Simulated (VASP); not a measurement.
A run of VASP 6.6.1 is set up as follows.

The input INCAR:

```
PREC = Accurate
ENCUT = 520
EDIFF = 1E-6
ISMEAR = -1
SIGMA = 0.1
LREAL = False
LASPH = True
NELM = 60
ALGO = Fast
ISIF = 2
LWAVE = False
LCHARG = False
GGA = CA
NBANDS = 63
```

The input KPOINTS:

```
Automatic mesh
0
Gamma
  4 4 1
```

File POSCAR:

```
BaTlCdAuS
1.0
   -4.4984350000      0.0364380000      0.0297770000
   -2.2807740000      3.8917790000      0.0713240000
    0.1027900000     -0.2249480000    -15.7662010000
Ba S Cd Tl Au
2 2 2 2 2
Direct
    0.3692764518      0.8052303086      0.8308635791
    0.0368484019      0.4930117102      0.5881061520
    0.9930705033      0.5616731933      0.9503816068
    0.6570475891      0.1598129027      0.6986281224
    0.8084982803      0.4625032501      0.2995558813
    0.4593033678      0.1927183632      0.0808870267
    0.4682116853      0.1228354377      0.4232581491
    0.1167100683      0.8700470512      0.1839026099
    0.1071675148      0.8253304035      0.3821794478
    0.7962388829      0.5166491606      0.1239695657
```

Potentials or basis: VASP PAW LDA potentials, release 64 (Ba_sv, S, Cd, Tl_d, Au).

Launch:

```bash
$ cat potpaw_LDA.64/Ba_sv/POTCAR potpaw_LDA.64/S/POTCAR potpaw_LDA.64/Cd/POTCAR potpaw_LDA.64/Tl_d/POTCAR potpaw_LDA.64/Au/POTCAR > POTCAR
$ mpirun -np 1 vasp_std > vasp.out
```

(1) Estimate the pressure.

(2) Estimate the largest force.

(3) Predict the band gap on the k mesh.

Answers

(1) 1.4 GPa.

(2) 1.543 eV/Å.

(3) none (metal or under the smearing width).

Caveat: the k mesh is coarse (spacing up to 0.41 Å⁻¹), so the values aren't converged.

Run time: the LDA single point behind this (10 atoms in its input) took 3.6 min of wall time on one MPI rank of AMD EPYC 9R45 (Zen 5). The host was shared with other jobs.
